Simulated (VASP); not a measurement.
All values below come from PBE GGA, VASP's PBE PAW potentials (set 64) (plane waves; VASP).

A VASP calculation is set up with these files.

File KPOINTS:
```
K-points
0
gamma
10 10 10
```

File POSCAR:
```
PrS
1
    0.0000000000     2.9035900000     2.9035900000
    2.9035900000     0.0000000000     2.9035900000
    2.9035900000     2.9035900000     0.0000000000
Pr S
1 1
Direct
  0.0000000000   0.0000000000   0.0000000000
  0.5000000000   0.5000000000   0.5000000000
```

INCAR:
```
ALGO = Normal
EDIFF = 1E-6
ENCUT = 325
GGA = PE
ISIF = 2
ISMEAR = 1
LASPH = .True.
LCHARG = .False.
LMAXMIX = 6
LREAL = .False.
LWAVE = .False.
NELM = 100
PREC = Accurate
SIGMA = 0.1
SYSTEM = PrS
```

POTCAR, in this order: Pr_3 S (PBE.64 set). Program: vasp_std.

Output

File OUTCAR:
```
 ion  position               nearest neighbor table
   1  0.000  0.000  0.000-   2 2.90   2 2.90   2 2.90   2 2.90   2 2.90   2 2.90
   2  0.500  0.500  0.500-   1 2.90   1 2.90   1 2.90   1 2.90   1 2.90   1 2.90
  LATTYP: Found a face centered cubic cell.
 ALAT       =     5.8071800000
 Subroutine PRICEL returns:
 Original cell was already a primitive cell.
 Subroutine GETGRP returns: Found 48 space group operations
The static configuration has the point symmetry O_h .
The dynamic configuration has the point symmetry O_h .
 Subroutine INISYM returns: Found 48 space group operations
 Subroutine IBZKPT returns following result:
 Found     47 irreducible k-points:

 Following reciprocal coordinates:
            Coordinates               Weight
  0.000000  0.000000  0.000000      1.000000
  0.100000  0.000000  0.000000      8.000000
  0.200000  0.000000  0.000000      8.000000
  0.300000  0.000000  0.000000      8.000000
  0.400000  0.000000  0.000000      8.000000
  0.500000  0.000000  0.000000      4.000000
  0.100000  0.100000  0.000000      6.000000
  0.200000  0.100000  0.000000     24.000000
  0.300000  0.100000  0.000000     24.000000
  0.400000  0.100000  0.000000     24.000000
  0.500000  0.100000  0.000000     24.000000
 -0.400000  0.100000  0.000000     24.000000
 -0.300000  0.100000  0.000000     24.000000
 -0.200000  0.100000  0.000000     24.000000
 -0.100000  0.100000  0.000000     12.000000
  0.200000  0.200000  0.000000      6.000000
  0.300000  0.200000  0.000000     24.000000
  0.400000  0.200000  0.000000     24.000000
  0.500000  0.200000  0.000000     24.000000
 -0.400000  0.200000  0.000000     24.000000
 -0.300000  0.200000  0.000000     24.000000
 -0.200000  0.200000  0.000000     12.000000
  0.300000  0.300000  0.000000      6.000000
  0.400000  0.300000  0.000000     24.000000
  0.500000  0.300000  0.000000     24.000000
 -0.400000  0.300000  0.000000     24.000000
 -0.300000  0.300000  0.000000     12.000000
  0.400000  0.400000  0.000000      6.000000
  0.500000  0.400000  0.000000     24.000000
 -0.400000  0.400000  0.000000     12.000000
  0.500000  0.500000  0.000000      3.000000
  0.300000  0.200000  0.100000     24.000000
  0.400000  0.200000  0.100000     48.000000
  0.500000  0.200000  0.100000     48.000000
 -0.400000  0.200000  0.100000     24.000000
  0.400000  0.300000  0.100000     24.000000
  0.500000  0.300000  0.100000     48.000000
 -0.400000  0.300000  0.100000     48.000000
 -0.300000  0.300000  0.100000     48.000000
 -0.200000  0.300000  0.100000     24.000000
   k-points           NKPTS =     47   k-points in BZ     NKDIM =     47   number of bands    NBANDS=     12
   number of dos      NEDOS =    301   number of ions     NIONS =      2
   total plane-waves  NPLWV =  13824
   dimension x,y,z NGX =    24 NGY =   24 NGZ =   24
   dimension x,y,z NGXF=    48 NGYF=   48 NGZF=   48
   ions per type =               1   1
   PREC   = accura    normal or accurate (medium, high low for compatibility)
   ISTART =      0    job   : 0-new  1-cont  2-samecut
   ICHARG =      2    charge: 1-file 2-atom 10-const
   ISPIN  =      1    spin polarized calculation?
   LNONCOLLINEAR =      F non collinear calculations
   LSORBIT =      F    spin-orbit coupling
   INIWAV =      1    electr: 0-lowe 1-rand  2-diag
   ENCUT  =  325.0 eV  23.89 Ry    4.89 a.u.   6.04  6.04  6.04*2*pi/ulx,y,z
   NELM   =    100;   NELMIN=  2; NELMDL= -5     # of ELM steps
   EDIFF  = 0.1E-05   stopping-criterion for ELM
   LREAL  =      F    real-space projection
   NLSPLINE    = F    spline interpolate recip. space projectors
   LMAXMIX     =    6 max onsite mixed and CHGCAR
...
```

OSZICAR:
```
       N       E                     dE             d eps       ncg     rms          rms(c)
DAV:   1     0.777913413583E+02    0.77791E+02   -0.61111E+03  1136   0.878E+02
DAV:   2    -0.957423097167E+01   -0.87366E+02   -0.83437E+02  1364   0.224E+02
DAV:   3    -0.130383284979E+02   -0.34641E+01   -0.34427E+01  1468   0.422E+01
DAV:   4    -0.131709301410E+02   -0.13260E+00   -0.13228E+00  1704   0.809E+00
DAV:   5    -0.131730724212E+02   -0.21423E-02   -0.20279E-02  1456   0.931E-01    0.661E+00
DAV:   6    -0.129300466924E+02    0.24303E+00   -0.58721E-01  1308   0.515E+00    0.424E+00
DAV:   7    -0.129035205807E+02    0.26526E-01   -0.16206E-01  1752   0.302E+00    0.157E+00
DAV:   8    -0.128996976179E+02    0.38230E-02   -0.15910E-02  1368   0.934E-01    0.161E-01
DAV:   9    -0.128995228392E+02    0.17478E-03   -0.18446E-03  1560   0.307E-01    0.772E-02
DAV:  10    -0.128996003125E+02   -0.77473E-04   -0.18742E-04  1372   0.142E-01    0.356E-02
DAV:  11    -0.128996035974E+02   -0.32849E-05   -0.12702E-05  1680   0.307E-02    0.154E-02
DAV:  12    -0.128996032492E+02    0.34822E-06   -0.13089E-06  1016   0.887E-03
   1 F= -.12899603E+02 E0= -.12899445E+02  d E =-.474527E-03
```

**OUTCAR**
```
------------------------ aborting loop because EDIFF is reached ----------------------------------------
  FORCE on cell =-STRESS in cart. coord.  units (eV):
  Direction    XX          YY          ZZ          XY          YZ          ZX
  --------------------------------------------------------------------------------------
  Total       -0.0523823     -0.0523823     -0.0523823      0.0000000      0.0000000      0.0000000
  in kB       -1.7141915     -1.7141915     -1.7141915      0.0000000      0.0000000      0.0000000
  external PRESSURE =      -1.7141915 kB  Pullay stress =       0.0000000 kB
  volume of cell :       48.96
      direct lattice vectors                 reciprocal lattice vectors
     0.000000000  2.903590000  2.903590000    -0.172200621  0.172200621  0.172200621
     2.903590000  0.000000000  2.903590000     0.172200621 -0.172200621  0.172200621
     2.903590000  2.903590000  0.000000000     0.172200621  0.172200621 -0.172200621
  FREE ENERGIE OF THE ION-ELECTRON SYSTEM (eV)
  ---------------------------------------------------
  free  energy   TOTEN  =       -12.8996032492 eV

  energy  without entropy=      -12.8991287218  energy(sigma->0) =      -12.89944507
```
(Selected blocks of OUTCAR.)

The 4f electrons are frozen in the core of the lanthanide potential, so 4f levels, which can set the real gap, and their magnetism are missing. At this cut-off the stress carries a Pulay error, which pulls relaxed volumes low.

The structure comes from a computed database's PrS entry (Fm-3m); how it stands against other phases isn't given here. The cell was not relaxed at this level. The run is one of a series of settings (ENCUT = 325 against the base run), some of them coarse on purpose. The electron count is odd and the run is not spin-polarised, which forces a metal.
